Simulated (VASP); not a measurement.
Output of a VASP run:

**OSZICAR**
```
       N       E                     dE             d eps       ncg     rms          rms(c)
DAV:   1     0.197236416122E+03    0.19724E+03   -0.11301E+04  1864   0.140E+03
DAV:   2    -0.108322748469E+01   -0.19832E+03   -0.19634E+03  2096   0.354E+02
DAV:   3    -0.207668105348E+02   -0.19684E+02   -0.19036E+02  2824   0.103E+02
DAV:   4    -0.213715961950E+02   -0.60479E+00   -0.60453E+00  2400   0.183E+01
DAV:   5    -0.213975624608E+02   -0.25966E-01   -0.25965E-01  2888   0.312E+00    0.124E+01
DAV:   6    -0.199377850400E+02    0.14598E+01   -0.48172E+01  2560   0.493E+01    0.120E+01
DAV:   7    -0.185625300060E+02    0.13753E+01   -0.32231E+01  2576   0.369E+01    0.508E+00
DAV:   8    -0.182622588277E+02    0.30027E+00   -0.47533E+00  2320   0.159E+01    0.221E+00
DAV:   9    -0.182078188705E+02    0.54440E-01   -0.42984E-01  2312   0.485E+00    0.571E-01
DAV:  10    -0.182083355685E+02   -0.51670E-03   -0.36840E-02  2448   0.145E+00    0.229E-01
DAV:  11    -0.182090228917E+02   -0.68732E-03   -0.19760E-02  2528   0.924E-01    0.210E-01
DAV:  12    -0.182082400873E+02    0.78280E-03   -0.42641E-03  2488   0.444E-01    0.489E-02
DAV:  13    -0.182082350461E+02    0.50412E-05   -0.12949E-04  2336   0.717E-02    0.230E-02
DAV:  14    -0.182082298580E+02    0.51881E-05   -0.73795E-05  2752   0.491E-02    0.468E-03
DAV:  15    -0.182082314636E+02   -0.16056E-05   -0.36337E-06  1920   0.140E-02    0.244E-03
DAV:  16    -0.182082315734E+02   -0.10982E-06   -0.68616E-08  1048   0.219E-03
   1 F= -.18208232E+02 E0= -.18208386E+02  d E =-.182082E+02
```

**OUTCAR**
```
------------------------ aborting loop because EDIFF is reached ----------------------------------------
  FORCE on cell =-STRESS in cart. coord.  units (eV):
  Direction    XX          YY          ZZ          XY          YZ          ZX
  --------------------------------------------------------------------------------------
  Total       -0.0084479     -0.0084479      0.0578231      0.0000000      0.0000000      0.0000000
  in kB       -0.1895023     -0.1895023      1.2970848      0.0000000      0.0000000      0.0000000
  external PRESSURE =       0.3060267 kB  Pullay stress =       0.0000000 kB
  volume of cell :       71.42
      direct lattice vectors                 reciprocal lattice vectors
     1.773688939 -3.072119430  0.000000000     0.281898358 -0.162754089  0.000000000
     1.773688939  3.072119430  0.000000000     0.281898358  0.162754089  0.000000000
     0.000000000  0.000000000  6.553869484     0.000000000  0.000000000  0.152581616
  FREE ENERGIE OF THE ION-ELECTRON SYSTEM (eV)
  ---------------------------------------------------
  free  energy   TOTEN  =       -18.2082315734 eV

  energy  without entropy=      -18.2086933535  energy(sigma->0) =      -18.20838550

 reached required accuracy - stopping structural energy minimisation
```
(Selected blocks of OUTCAR.)

**POSCAR**
```
TiSe2
1
    1.7736889388    -3.0721194297    -0.0000000000
    1.7736889388     3.0721194297     0.0000000000
   -0.0000000000    -0.0000000000     6.5538694842
Ti Se
1 2
Direct
  0.0000000000   0.0000000000   0.0000000000
  0.3333330000   0.6666670000   0.2356248656
  0.6666670000   0.3333330000   0.7643751344
```

Task: Write an INCAR and KPOINTS that could have produced this output.

Result: This is not unique; one that fits is the input of the run itself, PBE GGA, plane waves, VASP's PBE PAW potentials (set 64).

**KPOINTS**
```
Automatic mesh
0
Gamma
10 10 5
0 0 0
```

### INCAR
```
ALGO=Normal
EDIFF=1E-6
EDIFFG=-0.02
ENCUT=500
GGA=PE
IBRION=2
ISIF=3
ISMEAR=1
LASPH=.TRUE.
LCHARG=.FALSE.
LMAXMIX=4
LREAL=.FALSE.
LWAVE=.FALSE.
NELM=100
NSW=40
PREC=Accurate
SIGMA=0.1
SYSTEM=TiSe2
```

POTCAR, in this order: Ti_sv Se (PBE.64 set). Program: vasp_std.

Without a dispersion term in the relaxation, distances and binding between the weakly bound layers, chains or molecules are unreliable, and so is what depends on them.

The compound is TiSe2 in the 1T layered structure. It was relaxed first, which changed the volume by +10 %.
